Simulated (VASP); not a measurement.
Calculation: PBE GGA with D3 dispersion (Becke-Johnson damping), VASP's PBE PAW potentials (set 64) (plane waves; VASP 6.6.1).

The input files of a VASP run:

File POSCAR:
```
EuO
1
    0.0000000000     2.5700000000     2.5700000000
    2.5700000000     0.0000000000     2.5700000000
    2.5700000000     2.5700000000     0.0000000000
Eu O
1 1
Direct
  0.0000000000   0.0000000000   0.0000000000
  0.5000000000   0.5000000000   0.5000000000
```

**INCAR**
```
ALGO=Normal
EDIFF=1E-6
EDIFFG=-0.01
ENCUT=520
GGA=PE
IBRION=2
ISIF=3
ISMEAR=0
IVDW=12
LASPH=.TRUE.
LCHARG=.FALSE.
LMAXMIX=6
LREAL=.FALSE.
LWAVE=.FALSE.
NELM=100
NSW=60
PREC=Accurate
SIGMA=0.05
SYSTEM=EuO
```

**KPOINTS**
```
Automatic mesh
0
Gamma
8 8 8
0 0 0
```

POTCAR, in this order: Eu_2 O (PBE.64 set). Program: vasp_std.

The 4f electrons are frozen in the core of the lanthanide potential, so 4f levels, which can set the real gap, and their magnetism are missing. Energy and stress use the plane-wave basis of the starting cell.

Question: Estimate the energy per atom (σ→0), dispersion energy, volume per atom, band gap (on the k-mesh).

Answer: 
The energy per atom (σ→0) is -6.912 eV/atom and the dispersion energy comes out as -0.609 eV. The band gap (on the k-mesh) is 2.64 eV and the volume per atom is 14.98 Å^3/atom.

### OSZICAR
```
...
DAV:   1    -0.134118027566E+02   -0.26204E+00   -0.38585E+00   877   0.212E+01    0.504E+00
DAV:   2    -0.132494916079E+02    0.16231E+00   -0.10328E+00   930   0.824E+00    0.101E+00
DAV:   3    -0.132238212937E+02    0.25670E-01   -0.10079E-01   963   0.376E+00    0.106E+00
DAV:   4    -0.132148138782E+02    0.90074E-02   -0.20775E-02   964   0.205E+00    0.388E-01
DAV:   5    -0.132147600630E+02    0.53815E-04   -0.76344E-04   840   0.282E-01    0.104E-01
DAV:   6    -0.132147526116E+02    0.74514E-05   -0.53837E-05   990   0.904E-02    0.129E-02
DAV:   7    -0.132147526935E+02   -0.81868E-07   -0.44335E-06   895   0.225E-02
   3 F= -.13823265E+02 E0= -.13823265E+02  d E =-.156395E+00
```

The compound is EuO in the rock salt structure. This run relaxes it. Symmetry was kept, so distortions that lower it aren't found.
